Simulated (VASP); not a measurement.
ScIr: single point with r2SCAN

ScIr:

```
Sc Ir
1.0
     3.20600    0.00000    0.00000
     0.00000    3.20600    0.00000
     0.00000    0.00000    3.20600
Sc Ir
1 1
Direct
  0.00000 0.00000 0.00000
  0.50000 0.50000 0.50000
```

```yaml
Program: VASP 6.6.1
Task: single point
Functional: r2SCAN
Potentials_or_basis: VASP PAW PBE potentials, release 64 (Sc_sv, Ir)
Cutoff: 520 eV
k_mesh: 10 × 10 × 10
Occupations: gaussian, width 0.05 eV
Spin: no spin polarisation
Dipole_correction: no
Further_INCAR_settings: ALGO = Normal; EDIFF = 1e-06; NBANDS = 17
```

```
Pressure               : 2.0 GPa
Band gap on the k mesh : zero (bands 10 and 11 overlap by 0.60 eV)
```

Levels at points of the mesh, in eV from the Fermi level:
| k point | band 7 | band 8 | band 9 | band 10 | band 11 | band 12 | band 13 | band 14 |
| --- | --- | --- | --- | --- | --- | --- | --- | --- |
| (0.00, 0.00, 0.00) | -5.28 | -2.14 | -2.14 | -2.14 | 2.43 | 2.43 | 4.47 | 4.47 |
| (0.50, 0.00, 0.00) | -3.24 | -2.64 | -2.64 | -1.56 | 0.27 | 0.36 | 1.72 | 1.72 |
| (0.50, 0.50, 0.00) | -3.56 | -3.56 | -0.34 | 0.29 | 0.65 | 0.65 | 2.94 | 4.52 |
| (0.50, 0.50, 0.50) | -4.07 | -1.26 | -1.26 | -1.26 | -0.25 | -0.25 | 4.57 | 4.61 |

It took 30 s on 1 thread of Intel(R) Xeon(R) 6975P-C (Granite Rapids), on a shared host, peak memory 0.16 GiB.

Caveat: the PAW data sets were made with another functional, which shifts forces and pressure a little; spin-orbit coupling is left out, which moves the levels of the heavy elements.
